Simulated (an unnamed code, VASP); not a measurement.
## SnTeS in two plane-wave programs

One calculation is typed for both programs; each brings its own data sets. How far apart do they land? The cell is taken from a series of runs on this material, whose earlier steps may have relaxed, scaled, displaced or heated it; both programs get it as it stands.

Main program and level: unnamed code; plane waves, with VASP 6.6.1 beside it; PBE.

**1. The structure**

The cell holds 3 atoms: 1 Sn, 1 S and 1 Te. Cell: a = 3.896 Å, b = 3.896 Å, c = 30.000 Å, α = 90.0°, β = 90.0°, γ = 120.0°. Vacuum lies along c.

Coordinates:

```xyz
3
Lattice="3.8959 0.0000 0.0000 -1.9480 3.3740 0.0000 0.0000 0.0000 30.0000" Properties=species:S:1:pos:R:3
Sn    0.0000    0.0000   10.1235
S     0.0000    2.2493   11.5447
Te    1.9480    1.1247    8.2318
```

**2. VASP: zone-centre phonons, PBE**

Second derivatives magnify differences that forces hide, and they need a tight electronic threshold.

Lines of VASP's logs that name or quote its potential files are left out.

File INCAR:

```
SYSTEM = SnTeS
PREC = Accurate
ENCUT = 500
EDIFF = 1E-08
NELM = 120
ISMEAR = 1
SIGMA = 0.15
LREAL = .FALSE.
ALGO = Normal
GGA = PE
NBANDS = 19
LORBIT = 11
LWAVE = .FALSE.
LCHARG = .FALSE.
ISIF = 2
IBRION = 8
LASPH = .TRUE.
GGA_COMPAT = .FALSE.
NELMDL = -8
KPAR = 2
```

File POSCAR:

```
SnTeS
1.0
    3.8959444070      0.0000000000      0.0000000000
   -1.9479722035      3.3739868282      0.0000000000
    0.0000000000      0.0000000000     30.0000000000
Sn S Te
1 1 1
Direct
    0.0000000000      0.0000000000      0.3374499335
    0.3333333333      0.6666666667      0.3848248903
    0.6666666667      0.3333333333      0.2743918429
```

File KPOINTS:

```
Automatic mesh
0
Gamma
12 12 1
0 0 0
```

The projector-augmented-wave data sets are Sn_d, S and Te (PBE family, release 64).

Started as:

```bash
mpirun -np 2 vasp_std
```

Numbers of over 12 decimals in the logs are rounded to 6 here.

Log:

```text
[banner, memory and clock lines left out]
running    2 mpi-ranks, on    1 nodes
 distrk:  each k-point on    1 cores,    2 groups
 distr:  one band on    1 cores,    1 groups

 POSCAR found type information on POSCAR SnS Te
 POSCAR found :  3 types and       3 ions
 LDA part: xc-table for (Slater+PW92), standard interpolation
 POSCAR, INCAR and KPOINTS ok, starting setup
 FFT: planning ... GRIDC
 FFT: planning ... GRID_SOFT
 FFT: planning ... GRID
 WAVECAR not read
 entering main loop
       N       E                     dE             d eps       ncg     rms          rms(c)
DAV:   1     0.168391809203E+03    0.16839E+03   -0.10110E+04   874   0.979E+02
DAV:   2     0.764349734134E+01   -0.16075E+03   -0.15698E+03   954   0.212E+02
DAV:   3    -0.112777775016E+02   -0.18921E+02   -0.18844E+02   943   0.839E+01
DAV:   4    -0.118521973840E+02   -0.57442E+00   -0.57359E+00  1043   0.173E+01
DAV:   5    -0.118677041328E+02   -0.15507E-01   -0.15505E-01  1113   0.262E+00
DAV:   6    -0.118678432259E+02   -0.13909E-03   -0.13909E-03  1030   0.230E-01
DAV:   7    -0.118678501928E+02   -0.69669E-05   -0.69667E-05  1113   0.466E-02
DAV:   8    -0.118678502867E+02   -0.93951E-07   -0.93636E-07  1046   0.561E-03    0.724E+00
DAV:   9    -0.115473975349E+02    0.32045E+00   -0.13391E+00   952   0.810E+00    0.476E+00
DAV:  10    -0.115498830144E+02   -0.24855E-02   -0.60280E-01   808   0.416E+00    0.169E+00
DAV:  11    -0.115354927354E+02    0.14390E-01   -0.17752E-01   854   0.201E+00    0.431E-01
DAV:  12    -0.115340299530E+02    0.14628E-02   -0.96229E-03   899   0.767E-01    0.349E-01
DAV:  13    -0.115340190451E+02    0.10908E-04   -0.34254E-03   917   0.271E-01    0.192E-01
DAV:  14    -0.115339305659E+02    0.88479E-04   -0.19993E-03   931   0.224E-01    0.962E-02
[...]
DAV:  25    -0.115341083455E+02   -0.16659E-05   -0.41483E-08   907   0.795E-04    0.152E-03
DAV:  26    -0.115341116073E+02   -0.32617E-05   -0.57558E-08   743   0.104E-03    0.192E-03
DAV:  27    -0.115341125557E+02   -0.94843E-06   -0.20508E-08   824   0.566E-04    0.153E-03
DAV:  28    -0.115341131912E+02   -0.63548E-06   -0.81068E-09   772   0.381E-04    0.515E-04
DAV:  29    -0.115341133002E+02   -0.10897E-06   -0.81788E-10   822   0.168E-04    0.269E-04
DAV:  30    -0.115341134660E+02   -0.16584E-06   -0.10868E-09   702   0.149E-04    0.117E-04
DAV:  31    -0.115341136898E+02   -0.22383E-06   -0.21788E-09   663   0.153E-04    0.186E-04
DAV:  32    -0.115341136969E+02   -0.71022E-08    0.31564E-10   742   0.492E-05
   1 F= -.11534114E+02 E0= -.11534324E+02  d E =0.629701E-03
 Linear response reoptimize wavefunctions to high precision
DAV:   1    -0.115341137183E+02   -0.21333E-07    0.28684E-10   758   0.353E-05
DAV:   2    -0.115341137182E+02    0.85493E-10    0.37261E-10   640   0.113E-05
 Linear response DOF=           6
 Linear response progress:
  Degree of freedom:   1/  6
       N       E                     dE             d eps       ncg     rms          rms(c)
RMM:   1    -0.208887426689E+00   -0.20889E+00    0.67907E-01  3309   0.130E+01
RMM:   2    -0.214408402676E+00   -0.55210E-02   -0.14809E-02  5112   0.916E-01    0.891E-02
RMM:   3    -0.214310940141E+00    0.97463E-04   -0.12621E-03  5621   0.250E-01    0.484E-02
RMM:   4    -0.214056089313E+00    0.25485E-03   -0.15055E-04  5661   0.817E-02    0.207E-02
RMM:   5    -0.213942337795E+00    0.11375E-03   -0.14318E-05  5627   0.334E-02    0.564E-03
RMM:   6    -0.213948773494E+00   -0.64357E-05   -0.50464E-06  6314   0.127E-02    0.254E-03
RMM:   7    -0.213956521045E+00   -0.77476E-05   -0.12388E-06  6212   0.493E-03    0.526E-04
RMM:   8    -0.213958513011E+00   -0.19920E-05    0.27487E-07  6347   0.209E-03    0.151E-04
RMM:   9    -0.213959541553E+00   -0.10285E-05   -0.13138E-07  6365   0.922E-04    0.459E-05
RMM:  10    -0.213959450390E+00    0.91163E-07    0.54713E-08  6415   0.435E-04    0.152E-05
RMM:  11    -0.213959462135E+00   -0.11745E-07    0.99333E-10  6438   0.211E-04    0.119E-05
RMM:  12    -0.213959441679E+00    0.20457E-07    0.20140E-08  6185   0.111E-04    0.531E-06
RMM:  13    -0.213959385639E+00    0.56039E-07    0.14387E-08  6506   0.605E-05    0.378E-06
RMM:  14    -0.213959367591E+00    0.18048E-07    0.47382E-09  6246   0.342E-05    0.193E-06
RMM:  15    -0.213959351056E+00    0.16535E-07    0.20731E-09  6041   0.208E-05    0.927E-07
RMM:  16    -0.213959354819E+00   -0.37631E-08    0.81692E-10  5381   0.132E-05    0.192E-06
 first order change of Fermi-energy  -0.25065E-04
 force on displaced ion       1 direction 1 :  -3.416  -0.000   0.000
 Linear response progress:
  Degree of freedom:   2/  6
       N       E                     dE             d eps       ncg     rms          rms(c)
RMM:   1    -0.235445571814E+00   -0.23545E+00    0.68090E-01   860   0.131E+01
RMM:   2    -0.240188753070E+00   -0.47432E-02   -0.16817E-02  1325   0.908E-01    0.141E-01
RMM:   3    -0.239324846922E+00    0.86391E-03   -0.16498E-03  1496   0.269E-01    0.880E-02
RMM:   4    -0.238979657319E+00    0.34519E-03   -0.27575E-04  1418   0.108E-01    0.545E-02
RMM:   5    -0.238560887440E+00    0.41877E-03   -0.79854E-05  1478   0.595E-02    0.170E-02
RMM:   6    -0.238569742433E+00   -0.88550E-05   -0.96203E-06  1612   0.214E-02    0.852E-03
RMM:   7    -0.238627557416E+00   -0.57815E-04   -0.26290E-06  1490   0.972E-03    0.232E-03
[...]
RMM:  18    -0.238634185835E+00    0.43296E-09   -0.12081E-09  1480   0.164E-05    0.140E-06
 first order change of Fermi-energy   0.13312E+01
 force on displaced ion       1 direction 3 :   0.000  -0.000 -10.714
 Linear response progress:
  Degree of freedom:   3/  6
       N       E                     dE             d eps       ncg     rms          rms(c)
RMM:   1    -0.103160578758E+00   -0.10316E+00    0.37971E-02  6571   0.180E+00
RMM:   2    -0.101968872787E+00    0.11917E-02   -0.36819E-03  5159   0.349E-01    0.118E-01
RMM:   3    -0.102270982618E+00   -0.30211E-03   -0.29602E-04  5379   0.104E-01    0.546E-02
RMM:   4    -0.102591034806E+00   -0.32005E-03   -0.83213E-05  5548   0.487E-02    0.131E-02
RMM:   5    -0.102642289840E+00   -0.51255E-04   -0.68075E-06  5809   0.151E-02    0.585E-03
RMM:   6    -0.102629391871E+00    0.12898E-04   -0.55344E-07  5839   0.462E-03    0.262E-03
RMM:   7    -0.102641799152E+00   -0.12407E-04   -0.26211E-07  5566   0.198E-03    0.240E-04
RMM:   8    -0.102640813905E+00    0.98525E-06    0.86894E-08  6244   0.571E-04    0.890E-05
RMM:   9    -0.102640229126E+00    0.58478E-06    0.58576E-07  5963   0.196E-04    0.372E-05
RMM:  10    -0.102640528745E+00   -0.29962E-06   -0.37356E-07  6088   0.807E-05    0.185E-05
RMM:  11    -0.102640721953E+00   -0.19321E-06    0.12083E-07  6103   0.331E-05    0.156E-05
RMM:  12    -0.102640697419E+00    0.24534E-07    0.30306E-07  5933   0.165E-05    0.238E-06
RMM:  13    -0.102640690548E+00    0.68706E-08   -0.40423E-08  6152   0.666E-06    0.837E-07
 first order change of Fermi-energy   0.69770E-04
 force on displaced ion       2 direction 1 :  -2.402  -0.000  -0.000
 Linear response progress:
  Degree of freedom:   4/  6
       N       E                     dE             d eps       ncg     rms          rms(c)
RMM:   1    -0.136893056577E+00   -0.13689E+00    0.34116E-02  1667   0.184E+00
RMM:   2    -0.134801327486E+00    0.20917E-02   -0.34720E-03  1382   0.311E-01    0.130E-01
RMM:   3    -0.134579236116E+00    0.22209E-03   -0.32426E-04  1410   0.107E-01    0.663E-02
RMM:   4    -0.134589055138E+00   -0.98190E-05   -0.12205E-04  1319   0.573E-02    0.432E-02
RMM:   5    -0.134584656155E+00    0.43990E-05   -0.32079E-05  1420   0.325E-02    0.142E-02
RMM:   6    -0.134569215334E+00    0.15441E-04   -0.31969E-06  1481   0.111E-02    0.377E-03
RMM:   7    -0.134564204293E+00    0.50110E-05   -0.54385E-07  1417   0.394E-03    0.126E-03
RMM:   8    -0.134567373657E+00   -0.31694E-05   -0.11040E-07  1396   0.180E-03    0.452E-04
RMM:   9    -0.134567635851E+00   -0.26219E-06   -0.54270E-09  1501   0.630E-04    0.186E-04
RMM:  10    -0.134567192695E+00    0.44316E-06    0.13832E-07  1395   0.412E-04    0.930E-05
RMM:  11    -0.134567426203E+00   -0.23351E-06    0.28383E-08  1502   0.186E-04    0.523E-05
RMM:  12    -0.134568148963E+00   -0.72276E-06    0.90831E-08  1406   0.303E-04    0.655E-05
RMM:  13    -0.134568254507E+00   -0.10554E-06   -0.23648E-07  1502   0.102E-04    0.213E-05
RMM:  14    -0.134568463292E+00   -0.20879E-06   -0.29806E-07  1480   0.122E-04    0.204E-05
RMM:  15    -0.134568554038E+00   -0.90746E-07   -0.24383E-09  1439   0.391E-05    0.634E-06
RMM:  16    -0.134568593448E+00   -0.39409E-07    0.13410E-07  1470   0.319E-05    0.446E-06
RMM:  17    -0.134568594021E+00   -0.57288E-09   -0.11224E-08  1477   0.178E-05    0.281E-06
 first order change of Fermi-energy  -0.61662E+00
 force on displaced ion       2 direction 3 :   0.000  -0.000  -7.747
 Linear response progress:
  Degree of freedom:   5/  6
       N       E                     dE             d eps       ncg     rms          rms(c)
RMM:   1    -0.424943290023E-01   -0.42494E-01    0.24238E-02  6344   0.871E-01
RMM:   2    -0.423216318610E-01    0.17270E-03   -0.17791E-03  4991   0.223E-01    0.573E-02
RMM:   3    -0.424318170633E-01   -0.11019E-03   -0.11964E-04  5550   0.662E-02    0.358E-02
RMM:   4    -0.425592667033E-01   -0.12745E-03   -0.19625E-05  5568   0.291E-02    0.770E-03
RMM:   5    -0.425848003610E-01   -0.25534E-04   -0.12901E-06  6070   0.822E-03    0.261E-03
RMM:   6    -0.425830895602E-01    0.17108E-05   -0.28837E-07  5573   0.309E-03    0.374E-04
RMM:   7    -0.425843113934E-01   -0.12218E-05   -0.17195E-07  5982   0.873E-04    0.219E-04
RMM:   8    -0.425847474062E-01   -0.43601E-06    0.10609E-07  5748   0.314E-04    0.308E-05
RMM:   9    -0.425847682221E-01   -0.20816E-07    0.10299E-07  6363   0.998E-05    0.175E-05
RMM:  10    -0.425847431688E-01    0.25053E-07   -0.44928E-09  5885   0.326E-05    0.640E-06
RMM:  11    -0.425847416360E-01    0.15329E-08   -0.11509E-08  5992   0.150E-05    0.227E-06
 first order change of Fermi-energy  -0.33745E-04
 force on displaced ion       3 direction 1 :  -1.862  -0.000   0.000
 Linear response progress:
  Degree of freedom:   6/  6
       N       E                     dE             d eps       ncg     rms          rms(c)
RMM:   1    -0.772228509045E-01   -0.77223E-01    0.41720E-02  1629   0.101E+00
RMM:   2    -0.767622573740E-01    0.46059E-03   -0.19120E-03  1374   0.218E-01    0.941E-02
RMM:   3    -0.766574861962E-01    0.10477E-03   -0.17922E-04  1351   0.744E-02    0.625E-02
RMM:   4    -0.767602528228E-01   -0.10277E-03   -0.51253E-05  1306   0.380E-02    0.317E-02
RMM:   5    -0.767409850233E-01    0.19268E-04   -0.11593E-05  1414   0.200E-02    0.119E-02
RMM:   6    -0.767385124684E-01    0.24726E-05   -0.11187E-06  1336   0.711E-03    0.745E-03
RMM:   7    -0.767348121616E-01    0.37003E-05   -0.44049E-07  1419   0.415E-03    0.148E-03
RMM:   8    -0.767368138194E-01   -0.20017E-05   -0.34955E-08  1395   0.126E-03    0.537E-04
RMM:   9    -0.767386376836E-01   -0.18239E-05   -0.10498E-08  1413   0.674E-04    0.169E-04
RMM:  10    -0.767394418044E-01   -0.80412E-06    0.84838E-08  1481   0.304E-04    0.966E-05
RMM:  11    -0.767402552312E-01   -0.81343E-06   -0.13117E-07  1356   0.362E-04    0.683E-05
RMM:  12    -0.767404940611E-01   -0.23883E-06   -0.43698E-07  1528   0.167E-04    0.295E-05
RMM:  13    -0.767408503287E-01   -0.35627E-06   -0.55643E-08  1341   0.141E-04    0.206E-05
RMM:  14    -0.767408807938E-01   -0.30465E-07   -0.10378E-07  1572   0.529E-05    0.150E-05
RMM:  15    -0.767409299653E-01   -0.49172E-07    0.17223E-08  1446   0.592E-05    0.120E-05
RMM:  16    -0.767409221979E-01    0.77674E-08    0.67735E-08  1502   0.274E-05    0.696E-06
 first order change of Fermi-energy  -0.71619E+00
 force on displaced ion       3 direction 3 :  -0.000   0.000  -4.943
 Linear response finished
```

From OUTCAR (step 2):

```text
ion  position               nearest neighbor table
   1  0.000  0.000  0.337-   2 2.66   2 2.66   2 2.66   3 2.94   3 2.94   3 2.94
   2  0.333  0.667  0.385-   1 2.66   1 2.66   1 2.66
   3  0.667  0.333  0.274-   1 2.94   1 2.94   1 2.94

  LATTYP: Found a hexagonal cell.
 ALAT       =     3.8959444070
 C/A-ratio  =     7.7003152165

 Subroutine GETGRP returns: Found  6 space group operations
 (whereof  6 operations were pure point group operations)

The static configuration has the point symmetry C_3v.

 Found     19 irreducible k-points:

   k-points           NKPTS =     19   k-points in BZ     NKDIM =     19   number of bands    NBANDS=     19

   dimension x,y,z NGX =    28 NGY =   28 NGZ =  224
   dimension x,y,z NGXF=    56 NGYF=   56 NGZF=  448

   ENCUT  =  500.0 eV  36.75 Ry    6.06 a.u.   7.10  7.10 54.70*2*pi/ulx,y,z

   NELECT =      26.0000    total number of electrons

 k-points in reciprocal lattice and weights: Automatic mesh
   0.00000000  0.00000000  0.00000000       0.007
   0.08333333 -0.00000000  0.00000000       0.042
   0.16666667  0.00000000  0.00000000       0.042
   0.25000000 -0.00000000  0.00000000       0.042
   0.33333333  0.00000000  0.00000000       0.042
   0.41666667 -0.00000000  0.00000000       0.042
   0.50000000 -0.00000000  0.00000000       0.021
   0.08333333  0.08333333  0.00000000       0.042
   0.16666667  0.08333333  0.00000000       0.083
[...]
0.33333333  0.25000000  0.00000000       0.083
   0.33333333  0.33333333  0.00000000       0.014

 average (electrostatic) potential at core
       1-110.3353       2 -94.4891       3 -96.9932

  Total       -0.0217010     -0.0217010      0.0063559     -0.0000000     -0.0000000      0.0000000
  in kB       -0.0881682     -0.0881682      0.0258230     -0.0000000     -0.0000000      0.0000000
  external PRESSURE =      -0.0501711 kB  Pullay stress =       0.0000000 kB

  energy-cutoff  :      500.00
  volume of cell :      394.35
      direct lattice vectors                 reciprocal lattice vectors
     3.895944407  0.000000000  0.000000000     0.256677174  0.148192635  0.000000000
    -1.947972203  3.373986828  0.000000000     0.000000000  0.296385271  0.000000000
     0.000000000  0.000000000 30.000000000     0.000000000  0.000000000  0.033333333

 POSITION                                       TOTAL-FORCE (eV/Angst)
 -----------------------------------------------------------------------------------
      0.00000      0.00000     10.12350        -0.000000      0.000000     -0.000734
     -0.00000      2.24932     11.54475         0.000000      0.000000      0.007939
      1.94797      1.12466      8.23176        -0.000000      0.000000     -0.007206
 -----------------------------------------------------------------------------------
    total drift:                                0.000000     -0.000000     -0.001740

 Eigenvectors and eigenvalues of the dynamical matrix
 ----------------------------------------------------

   1 f  =    8.548470 THz    53.711622 2PiTHz  285.146270 cm-1    35.353616 meV
             X         Y         Z           dx          dy          dz
      0.000000  0.000000 10.123498    -0.000000    0.000000    0.464897
     -0.000000  2.249325 11.544747    -0.000000    0.000000   -0.885355
      1.947972  1.124662  8.231755     0.000000   -0.000000   -0.004251

   2 f  =    4.719335 THz    29.652457 2PiTHz  157.420077 cm-1    19.517593 meV
             X         Y         Z           dx          dy          dz
      0.000000  0.000000 10.123498    -0.000027   -0.452133   -0.000000
     -0.000000  2.249325 11.544747     0.000052    0.891851    0.000000
      1.947972  1.124662  8.231755    -0.000001   -0.013303   -0.000000

   3 f  =    4.719335 THz    29.652457 2PiTHz  157.420077 cm-1    19.517593 meV
             X         Y         Z           dx          dy          dz
      0.000000  0.000000 10.123498    -0.452133    0.000027    0.000000
     -0.000000  2.249325 11.544747     0.891851   -0.000052   -0.000000
      1.947972  1.124662  8.231755    -0.013303    0.000001   -0.000000

   4 f  =    4.183045 THz    26.282847 2PiTHz  139.531365 cm-1    17.299677 meV
             X         Y         Z           dx          dy          dz
      0.000000  0.000000 10.123498    -0.000000   -0.000000   -0.598369
     -0.000000  2.249325 11.544747    -0.000000   -0.000000   -0.317733
      1.947972  1.124662  8.231755     0.000000    0.000000    0.735527

   5 f  =    2.576078 THz    16.185977 2PiTHz   85.928718 cm-1    10.653798 meV
             X         Y         Z           dx          dy          dz
      0.000000  0.000000 10.123498    -0.000070    0.611276    0.000000
     -0.000000  2.249325 11.544747    -0.000034    0.298963    0.000000
      1.947972  1.124662  8.231755     0.000084   -0.732777    0.000000

   6 f  =    2.576078 THz    16.185977 2PiTHz   85.928718 cm-1    10.653798 meV
             X         Y         Z           dx          dy          dz
      0.000000  0.000000 10.123498     0.611276    0.000070    0.000000
     -0.000000  2.249325 11.544747     0.298963    0.000034   -0.000000
      1.947972  1.124662  8.231755    -0.732777   -0.000084    0.000000

   7 f/i=    0.003192 THz     0.020055 2PiTHz    0.106470 cm-1     0.013201 meV
             X         Y         Z           dx          dy          dz
      0.000000  0.000000 10.123498     0.000000    0.000000   -0.652553
     -0.000000  2.249325 11.544747     0.000000    0.000000   -0.339401
      1.947972  1.124662  8.231755     0.000000    0.000000   -0.677482

   8 f/i=    0.013821 THz     0.086838 2PiTHz    0.461009 cm-1     0.057158 meV
             X         Y         Z           dx          dy          dz
      0.000000  0.000000 10.123498    -0.606013    0.233806   -0.000000
     -0.000000  2.249325 11.544747    -0.316693    0.122183   -0.000000
      1.947972  1.124662  8.231755    -0.634737    0.244888   -0.000000

   9 f/i=    0.013821 THz     0.086838 2PiTHz    0.461009 cm-1     0.057158 meV
             X         Y         Z           dx          dy          dz
      0.000000  0.000000 10.123498    -0.233806   -0.606013   -0.000000
     -0.000000  2.249325 11.544747    -0.122183   -0.316693   -0.000000
      1.947972  1.124662  8.231755    -0.244888   -0.634737   -0.000000

 ELASTIC MODULI CONTR FROM IONIC RELAXATION (kBar)
 Direction    XX          YY          ZZ          XY          YZ          ZX
 --------------------------------------------------------------------------------
 XX         -49.7826    -30.5434    -76.3534     -0.0000     10.3678      0.0000
 YY         -30.5434    -49.7826    -76.3534     -0.0000    -10.3678      0.0000
 ZZ         -76.3534    -76.3534   -154.5413     -0.0000      0.0000      0.0000
 XY          -0.0000     -0.0000     -0.0000     -9.6196     -0.0000     19.5181
 YZ          10.3678    -10.3678      0.0000     -0.0000    -28.0823      0.0000
 ZX           0.0000      0.0000      0.0000     19.5181      0.0000    -79.1434
 --------------------------------------------------------------------------------
```

(Continued in part 2 of 2.)

[Lines on the potential files, build, host, timing and source positions are cut from VASP's logs without a mark.]

[Logs are printed without paths, hosts, clocks, repeated set-up lines and the standing remarks that a program may print on its own settings, such as how far it seeks lower states.]

[Hosts, paths, dates, database ids (printed as entryN), source tags and the programs' standing remarks are cut or masked in the printed files.]

[VASP runs that did not converge can be left out without a line of their own.]
